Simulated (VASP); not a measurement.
# In₃SbTe₂: molecular dynamics at constant energy

In₃SbTe₂, Immm (no. 71), 12 atoms in the cell. PBE, molecular dynamics; PAW potentials Te, Sb, In (PBE set).

Ensemble: NVE; Starting temperature (K): 1600.

## Input

INCAR:
```
SYSTEM = In3SbTe2
ALGO = Fast
ANDERSEN_PROB = 0.0
EDIFF = 1E-6
ENCUT = 200
GGA = PE
IBRION = 0
ISIF = 2
ISMEAR = -1
ISYM = 0
KPAR = 2
LASPH = .True.
LCHARG = .False.
LREAL = Auto
LWAVE = .False.
MDALGO = 1
NELM = 60
NELMIN = 4
NSW = 60
POTIM = 4.0
PREC = Normal
RANDOM_SEED = 234949 0 0
SIGMA = 0.069
TEBEG = 1600
```

KPOINTS:
```
k-points
0
Gamma
  3 2 1
```

POSCAR:
```
In3SbTe2
1.0
    4.4737500000      0.0000000000      0.0000000000
    0.0000000000      6.2520420000      0.0000000000
    0.0000000000      0.0000000000     13.0255840000
Te Sb In
4 2 6
Direct
    0.5000000000      0.0000000000      0.8287300000
    0.0000000000      0.5000000000      0.6712700000
    0.0000000000      0.5000000000      0.3287300000
    0.5000000000      0.0000000000      0.1712700000
    0.0000000000      0.5000000000      0.0000000000
    0.5000000000      0.0000000000      0.5000000000
    0.5000000000      0.5000000000      0.8390380000
    0.0000000000      0.0000000000      0.6609620000
    0.0000000000      0.0000000000      0.0000000000
    0.0000000000      0.0000000000      0.3390380000
    0.5000000000      0.5000000000      0.1609620000
    0.5000000000      0.5000000000      0.5000000000
```

Commands:
```
cat potpaw_PBE.64/Te/POTCAR potpaw_PBE.64/Sb/POTCAR potpaw_PBE.64/In/POTCAR > POTCAR
mpirun -np 2 vasp_std > vasp.out
```

## Result

- Spread of the conserved energy (meV/atom): 0.17
- Rise of the mean potential energy above the start (meV/atom): 91.6
- Mean temperature (K): 827
- Electronic steps per ionic step after the first: 4.9

Course of the run:

| Time (fs) | Temperature (K) | Potential energy less the first (meV/atom) | Conserved energy less the first (meV/atom) |
|---|---|---|---|
| 4 | 1599 | 0.0 | 0.00 |
| 24 | 1481 | 14.0 | 0.01 |
| 40 | 1235 | 43.2 | 0.05 |
| 60 | 823 | 92.1 | 0.12 |
| 76 | 569 | 122.2 | 0.17 |
| 96 | 498 | 130.7 | 0.14 |
| 112 | 588 | 119.9 | 0.08 |
| 132 | 700 | 106.6 | 0.03 |
| 148 | 687 | 108.2 | 0.07 |
| 168 | 629 | 115.1 | 0.15 |
| 184 | 675 | 109.7 | 0.12 |
| 204 | 764 | 99.1 | 0.08 |
| 220 | 786 | 96.4 | 0.08 |
| 240 | 789 | 96.1 | 0.10 |

The mean temperature lies below the starting 1600 K, since the atoms start on their sites and part of their kinetic energy turns into potential energy.

REPORT:
```
MDALGO =   1
         ANDERSEN_PROB =  0.00000000
               SCALING =       0
                 CNEXP =     9.000   14.000
           RANDOM_SEED =            234949                0                0

   original number of atomic DOF:         33
   number of independent constraints:      0
   number of active DOF:                  33

========================================
         MD step No.       1
========================================

  Atomic velocities initialized by STEP_tb

  >Energies
                    E_tot             E_pot             E_kin               EPS                ES
   e_b>   -0.36140453E+02   -0.38414512E+02    0.22740590E+01    0.00000000E+00    0.00000000E+00

  >Temperature
               T_sim     T_inst
   tmprt>   1600.000   1599.345

  >Thermostat, num. of collisions:                0

           RANDOM_SEED =            234949              144                0

[... steps left out ...]

========================================
         MD step No.      60
========================================

  >Energies
                    E_tot             E_pot             E_kin               EPS                ES
   e_b>   -0.36139288E+02   -0.37261750E+02    0.11224621E+01    0.00000000E+00    0.00000000E+00

  >Temperature
               T_sim     T_inst
   tmprt>   1600.000    789.427

  >Thermostat, num. of collisions:                0

           RANDOM_SEED =            234949             4392                0
```

OSZICAR:
```
N       E                     dE             d eps       ncg     rms          rms(c)
DAV:   1     0.126111659959E+03    0.12611E+03   -0.99651E+03   264   0.560E+02
DAV:   2    -0.280381453010E+02   -0.15415E+03   -0.14927E+03   333   0.127E+02
DAV:   3    -0.387379398613E+02   -0.10700E+02   -0.10552E+02   326   0.354E+01
DAV:   4    -0.389566534453E+02   -0.21871E+00   -0.21803E+00   336   0.586E+00
DAV:   5    -0.389627466788E+02   -0.60932E-02   -0.60914E-02   358   0.862E-01    0.108E+01
RMM:   6    -0.384796662905E+02    0.48308E+00   -0.73384E-01   264   0.229E+00    0.631E+00
RMM:   7    -0.384343402452E+02    0.45326E-01   -0.96120E-01   266   0.248E+00    0.954E-01
RMM:   8    -0.384128610066E+02    0.21479E-01   -0.11723E-01   264   0.128E+00    0.479E-01
RMM:   9    -0.384142976062E+02   -0.14366E-02   -0.16957E-02   279   0.446E-01    0.264E-01
RMM:  10    -0.384145181057E+02   -0.22050E-03   -0.29088E-03   275   0.192E-01    0.870E-02
RMM:  11    -0.384145077567E+02    0.10349E-04   -0.61620E-04   269   0.974E-02    0.628E-02
RMM:  12    -0.384145147201E+02   -0.69633E-05   -0.15616E-04   294   0.465E-02    0.110E-02
[... left out ...]
     58 T=   788. E= -.36139281E+02 F= -.37259507E+02 E0= -.37212721E+02  EK= 0.11202E+01 SP= 0.00E+00 SK= 0.00E+00
     59 T=   788. E= -.36139287E+02 F= -.37260303E+02 E0= -.37213471E+02  EK= 0.11210E+01 SP= 0.00E+00 SK= 0.00E+00
[... last step whole ...]
       N       E                     dE             d eps       ncg     rms          rms(c)
DAV:   1    -0.372617080405E+02   -0.14064E-02   -0.14000E-02   471   0.119E+00    0.720E-03
RMM:   2    -0.372617425659E+02   -0.34525E-04   -0.41088E-04   270   0.532E-02    0.602E-03
RMM:   3    -0.372617492357E+02   -0.66698E-05   -0.67339E-05   279   0.217E-02    0.739E-03
RMM:   4    -0.372617501260E+02   -0.89032E-06   -0.94619E-06   215   0.873E-03
     60 T=   789. E= -.36139288E+02 F= -.37261750E+02 E0= -.37214672E+02  EK= 0.11225E+01 SP= 0.00E+00 SK= 0.00E+00
```

Limits: 240 fs of 12 atoms are too short for converged averages; the cell is only 4.5 Å across, so each atom moves in step with near copies of itself.

VASP 6.6.1 took 165 s on 2 cores (Intel Xeon 6975P-C (Granite Rapids)), a shared host.
